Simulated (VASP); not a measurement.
# C4SH4 in VASP: settings compared, part 2 of 2

VASP 6.6.1. Earlier steps stand in the parts before.

## Step 5: Single point, PBE+D3

INCAR reads:

```
ALGO = Normal
EDIFF = 1E-6
ENCUT = 400
GGA = PE
ISIF = 2
ISMEAR = 0
ISYM = 0
IVDW = 11
LASPH = True
LCHARG = False
LREAL = False
LWAVE = False
NBANDS = 23
NELM = 80
PREC = Accurate
SIGMA = 0.01
```

KPOINTS reads:

```
k-points
0
Gamma
  1 1 1
```

POSCAR reads:

```
H4C4S                                   
1.0
   14.6568420615      0.0000000000      0.0000000000
    0.0000000000     15.1568420615      0.0000000000
    0.0000000000      0.0000000000     15.6568420615
  C               S               H             
     4     1     4
Selective dynamics
Direct
     0.5057938058999980    0.5069026910000005    0.5631214570000012   F   F   F
     0.4586770676254857    0.4510265589835574    0.5049505989263923   T   T   T
     0.4733365633051830    0.4743542444996555    0.4211234438815576   T   T   T
     0.5552553432598213    0.5714943980724055    0.5224175767441773   T   T   T
     0.5442514744483123    0.5640146517398367    0.4136095108973717   T   T   T
     0.5033387435848701    0.4997669342981055    0.6323567003403293   T   T   T
     0.4157047396401132    0.3958463685851026    0.5241017872773449   T   T   T
     0.4463569842203433    0.4437739722744350    0.3636844048469060   T   T   T
     0.5973254357549036    0.6227872390220651    0.5506576808914280   T   T   T
```

Potentials or basis: VASP PAW PBE potentials, release 64 (C, S, H).

Launch:

```
> cat potpaw_PBE.64/C/POTCAR potpaw_PBE.64/S/POTCAR potpaw_PBE.64/H/POTCAR > POTCAR
> mpirun -np 4 vasp_gam > vasp.out
```

OUTCAR:

```text
EDIFF = 1E-6
   ENCUT = 400
   GGA = PE
   ISIF = 2
   ISMEAR = 0
   ISYM = 0
   IVDW = 11
   LASPH = True
   LREAL = False
   NELM = 80
   PREC = Accurate
 IVDW          = 11

 ion  position               nearest neighbor table
   1  0.506  0.507  0.563-   6 1.09   4 1.37   2 1.42
   2  0.459  0.451  0.505-   7 1.09   3 1.38   1 1.42
   3  0.473  0.474  0.421-   8 1.09   2 1.38   5 1.71
   4  0.555  0.571  0.522-   9 1.09   1 1.37   5 1.71
   5  0.544  0.564  0.414-   3 1.71   4 1.71
   6  0.503  0.500  0.632-   1 1.09
   7  0.416  0.396  0.524-   2 1.09
   8  0.446  0.444  0.364-   3 1.09
   9  0.597  0.623  0.551-   4 1.09

IMPORTANT INFORMATION: All symmetrisations will be switched off!
NOSYMM: (Re-)initialisation of all symmetry stuff for point group C_1.

----------------------------------------------------------------------------------------

                                     Primitive cell

  volume of cell :    3478.1900

  direct lattice vectors                    reciprocal lattice vectors
    14.656842062  0.000000000  0.000000000     0.068227521  0.000000000  0.000000000
     0.000000000 15.156842062  0.000000000     0.000000000  0.065976804  0.000000000
     0.000000000  0.000000000 15.656842062     0.000000000  0.000000000  0.063869840

  length of vectors
    14.656842062 15.156842062 15.656842062     0.068227521  0.065976804  0.063869840

  position of ions in fractional coordinates (direct lattice)
     0.505793806  0.506902691  0.563121457
     0.458677068  0.451026559  0.504950599
     0.473336563  0.474354244  0.421123444
     0.555255343  0.571494398  0.522417577
     0.544251474  0.564014652  0.413609511
     0.503338744  0.499766934  0.632356700
     0.415704740  0.395846369  0.524101787
     0.446356984  0.443773972  0.363684405
     0.597325436  0.622787239  0.550657681

  ion indices of the primitive-cell ions
   primitive index   ion index
                 1           1
                 2           2
                 3           3
                 4           4
                 5           5
                 6           6
                 7           7
                 8           8
                 9           9

----------------------------------------------------------------------------------------

 KPOINTS: k-points

Automatic generation of k-mesh.
 Grid dimensions read from file:
 generate k-points for:    1    1    1

 Generating k-lattice:

  Cartesian coordinates                     Fractional coordinates (reciprocal lattice)
     0.068227521  0.000000000  0.000000000     1.000000000  0.000000000  0.000000000
     0.000000000  0.065976804  0.000000000     0.000000000  1.000000000  0.000000000
     0.000000000  0.000000000  0.063869840     0.000000000  0.000000000  1.000000000

  Length of vectors
     0.068227521  0.065976804  0.063869840

  Shift w.r.t. Gamma in fractional coordinates (k-lattice)
     0.000000000  0.000000000  0.000000000

 Subroutine IBZKPT returns following result:
 ===========================================

 Found      1 irreducible k-points:

 Following reciprocal coordinates:
            Coordinates               Weight
  0.000000  0.000000  0.000000      1.000000
   k-points           NKPTS =      1   k-points in BZ     NKDIM =      1   number of bands    NBANDS=     24
   number of dos      NEDOS =    301   number of ions     NIONS =      9
   total plane-waves  NPLWV = ******
   dimension x,y,z NGX =    96 NGY =  100 NGZ =  108
   dimension x,y,z NGXF=   192 NGYF=  200 NGZF=  216
   ions per type =               4   1   4
   NGX,Y,Z   is equivalent  to a cutoff of  10.89, 10.97, 11.47 a.u.
   NGXF,Y,Z  is equivalent  to a cutoff of  21.78, 21.94, 22.94 a.u.
 SYSTEM =  unknown system
   PREC   = accura    normal or accurate (medium, high low for compatibility)
   ISTART =      0    job   : 0-new  1-cont  2-samecut
   ICHARG =      2    charge: 1-file 2-atom 10-const
   ISPIN  =      1    spin polarized calculation?
   LNONCOLLINEAR =      F non collinear calculations
   LSORBIT =      F    spin-orbit coupling
   LASPH  =      T    aspherical Exc in radial PAW
   ENCUT  =  400.0 eV  29.40 Ry    5.42 a.u.  23.90 24.72 25.53*2*pi/ulx,y,z
   NELM   =     80;   NELMIN=  2; NELMDL= -5     # of ELM steps
   EDIFF  = 0.1E-05   stopping-criterion for ELM
   LREAL  =      F    real-space projection
   EDIFFG = 0.1E-04   stopping-criterion for IOM
   NSW    =      0    number of steps for IOM
   IBRION =     -1    ionic relax: 0-MD 1-quasi-New 2-CG
   NFREE  =      0    steps in history (QN), initial steepest desc. (CG)
   ISIF   =      2    stress and relaxation
   ISYM   =      0    0-nonsym 1-usesym 2-fastsym
   POTIM  = 0.5000    time-step for ionic-motion
   TEBEG  =    0.0;   TEEND  =   0.0 temperature during run
   PSTRESS=    0.0 pullay stress
   NELECT =      26.0000    total number of electrons
   NUPDOWN=      -1.0000    fix difference up-down
   EMIN   =  10.00;   EMAX   =-10.00  energy-range for DOS
   EFERMI =   0.00;   METHOD = LEGACY
   ISMEAR =     0;   SIGMA  =   0.01  broadening in eV -4-tet -1-fermi 0-gaus
   EFERMI_NEDOS =   21; number of points for ismear=-14 and -15
   IALGO  =     38    algorithm
   IMIX   =      4    mixing-type and parameters
     AMIX     =   0.40;   BMIX     =  1.00
     AMIX_MAG =   1.60;   BMIX_MAG =  1.00
  volume/ion in A,a.u.               =     386.47      2608.00
  Fermi-wavevector in a.u.,A,eV,Ry     =   0.320097  0.604895  1.394081  0.102462
  Thomas-Fermi vector in A             =   1.206409
   LORBIT       =      0    0 simple, 1 ext, 2 COOP (PROOUT), +10 PAW based schemes
   GGA     = PE    functional components
   LHFCALC =     F    Hartree Fock is set to
   AEXX    =    0.0000 exact exchange contribution
   IVDW    =    11    specifies the selected vdW correction
   LEPSILON=     F    determine dielectric tensor
   LRPA    =     F    only Hartree local field effects (RPA)
 non-spin polarized calculation
 Gauss-broadening in eV      SIGMA  =   0.01
  energy-cutoff  :      400.00
  volume of cell :     3478.19
 maximum number of plane-waves:     31563
 NGX is ok and might be reduce to    96
   NGX = 47   NGY = 49   NGZ = 51

 number of electron      26.0000000 magnetization

 Free energy of the ion-electron system (eV)
  ---------------------------------------------------
  ext. energy  EPLUGINS =         0.00000000
  ---------------------------------------------------
  free energy    TOTEN  =       -54.25690691 eV

  energy without entropy =      -54.25690691  energy(sigma->0) =      -54.25690691

 E-fermi :  -5.6527     XC(G=0):  -0.4700

 val. band max:       -5.7089259221   @ k =   0.0000   0.0000   0.0000
 cond. band min:      -1.2208093136   @ k =   0.0000   0.0000   0.0000
 fundamental gap:      4.4881166084
 Fermi energy:        -5.6527435726

 k-point     1 :       0.0000    0.0000    0.0000
  band No.  band energies     occupation
      1     -21.8087      2.00000
      2     -18.0755      2.00000
      3     -17.6945      2.00000
      4     -13.7071      2.00000
      5     -13.4428      2.00000
      6     -12.5209      2.00000
[... 16 lines left out ...]
     23       0.6823      0.00000
     24       0.6874      0.00000

------------------------ aborting loop because EDIFF is reached ----------------------------------------

 Edisp (eV)   -0.05178

 E8    (eV) :    -0.0314

  FORCE on cell =-STRESS in cart. coord.  units (eV):
  Direction    XX          YY          ZZ          XY          YZ          ZX
  --------------------------------------------------------------------------------------
  -------------------------------------------------------------------------------------
  Total      -0.78714    -0.69280    -0.69290     0.14467    -0.02328    -0.00905
  in kB      -0.36259    -0.31913    -0.31918     0.06664    -0.01072    -0.00417
  external pressure =       -0.33 kB  Pullay stress =        0.00 kB

 VOLUME and BASIS-vectors are now :
 -----------------------------------------------------------------------------
  energy-cutoff  :      400.00
  volume of cell :     3478.19
      direct lattice vectors                 reciprocal lattice vectors
    14.656842062  0.000000000  0.000000000     0.068227521  0.000000000  0.000000000
     0.000000000 15.156842062  0.000000000     0.000000000  0.065976804  0.000000000
     0.000000000  0.000000000 15.656842062     0.000000000  0.000000000  0.063869840

 POSITION                                       TOTAL-FORCE (eV/Angst)
 -----------------------------------------------------------------------------------
      7.41334      7.68304      8.81670        -0.015647     -0.024034      0.057951
      6.72276      6.83614      7.90593        -0.004936     -0.004532     -0.026176
      6.93762      7.18971      6.59346         0.006898      0.007840      0.020522
      8.13829      8.66205      8.17941         0.014195      0.019305     -0.017350
      7.97701      8.54868      6.47582         0.007395      0.009356     -0.006026
      7.37736      7.57489      9.90071         0.000159      0.001485     -0.017264
      6.09292      5.99978      8.20578        -0.007461     -0.008995     -0.001314
      6.54218      6.72621      5.69415        -0.009269     -0.011339     -0.006576
      8.75490      9.43949      8.62156         0.008666      0.010914     -0.003767
 -----------------------------------------------------------------------------------
    total drift:                               -0.000604     -0.000091     -0.000027

  FREE ENERGIE OF THE ION-ELECTRON SYSTEM (eV)
  ---------------------------------------------------
  free  energy   TOTEN  =       -54.3086893229 eV

  energy  without entropy=      -54.3086893229  energy(sigma->0) =      -54.30868932
```

It took 68 s on 4 MPI ranks of Intel Xeon Platinum 8559C (Emerald Rapids), shared host; peak memory 0.64 GiB.

Results:

* Free energy: -54.3087 eV
* Largest force: 0.065 eV/Å
* Gap between the frontier levels: 4.49 eV
* Dispersion energy per atom: -0.006 eV

Forces in eV/Å, atoms in the order of the input:
```
C   -0.016 -0.024  0.058
C   -0.005 -0.005 -0.026
C    0.007  0.008  0.021
C    0.014  0.019 -0.017
S    0.007  0.009 -0.006
H    0.000  0.001 -0.017
H   -0.007 -0.009 -0.001
H   -0.009 -0.011 -0.007
H    0.009  0.011 -0.004
```

Caveat: the cutoff is under 1.25 times the usual one of these potentials, so pressure, stress and relaxed cells hold a basis-set (Pulay) error.

## Step 6: Single point, PBE+D4

Edit INCAR of step 5 so:

```diff
@@ -7,3 +7,3 @@
 ISYM = 0
-IVDW = 11
+IVDW = 13
 LASPH = True
```

KPOINTS is that of step 5.

POSCAR is that of step 5.

Potentials or basis: VASP PAW PBE potentials, release 64 (C, S, H).

Launch:

```
> cat potpaw_PBE.64/C/POTCAR potpaw_PBE.64/S/POTCAR potpaw_PBE.64/H/POTCAR > POTCAR
> mpirun -np 4 vasp_gam > vasp.out
```

Run time: 79 s. Hardware: 4 MPI ranks of Intel Xeon Platinum 8559C (Emerald Rapids), shared host; peak memory 0.62 GiB.

The run converged. Its results:

| Quantity | Value |
| --- | --- |
| Free energy | -54.4919 eV |
| Largest force | 0.050 eV/Å |
| Gap between the frontier levels | 4.49 eV |
| Dispersion energy per atom | -0.026 eV |

Forces in eV/Å, atoms in the order of the input:
```
C   -0.014 -0.021  0.043
C    0.004  0.007 -0.032
C    0.009  0.010  0.030
C    0.008  0.011 -0.019
S   -0.003 -0.005  0.015
H    0.000  0.002 -0.024
H   -0.004 -0.004 -0.003
H   -0.004 -0.005 -0.001
H    0.004  0.005 -0.010
```

Levels at points of the mesh, in eV from the valence-band top:
```
           k point  band 11  band 12  band 13  band 14  band 15  band 16
(0.00, 0.00, 0.00)    -2.54    -0.38     0.00     4.49     5.36     5.44
```

Caveat: the cutoff is under 1.25 times the usual one of these potentials, so pressure, stress and relaxed cells hold a basis-set (Pulay) error.

## Step 7: The runs side by side

| level | potentials or basis | gap on the mesh (eV) | largest force (eV/Å) |
| --- | --- | --- | --- |
| rev-vdW-DF2 | VASP PAW PBE potentials, release 64 (C, S, H) | 4.47 | 0.11 |
| LDA | VASP PAW LDA potentials, release 64 (C, S, H) | 4.49 | 0.71 |
| PBEsol | VASP PAW PBE potentials, release 64 (C, S, H) | 4.51 | 0.32 |
| PBE+D3 | VASP PAW PBE potentials, release 64 (C, S, H) | 4.49 | 0.06 |
| PBE+D4 | VASP PAW PBE potentials, release 64 (C, S, H) | 4.49 | 0.05 |

Alike in all rows: task single point; no spin polarisation; cell as given; k mesh 1 × 1 × 1; cutoff (eV) 400; smearing gaussian 0.01 eV.

Caveats: the cutoff is under 1.25 times the usual one of these potentials, so pressure, stress and relaxed cells hold a basis-set (Pulay) error; the PAW data sets were made with another functional, which shifts forces and pressure a little (some runs).

Absolute energies hang on the potentials; compare differences alone.
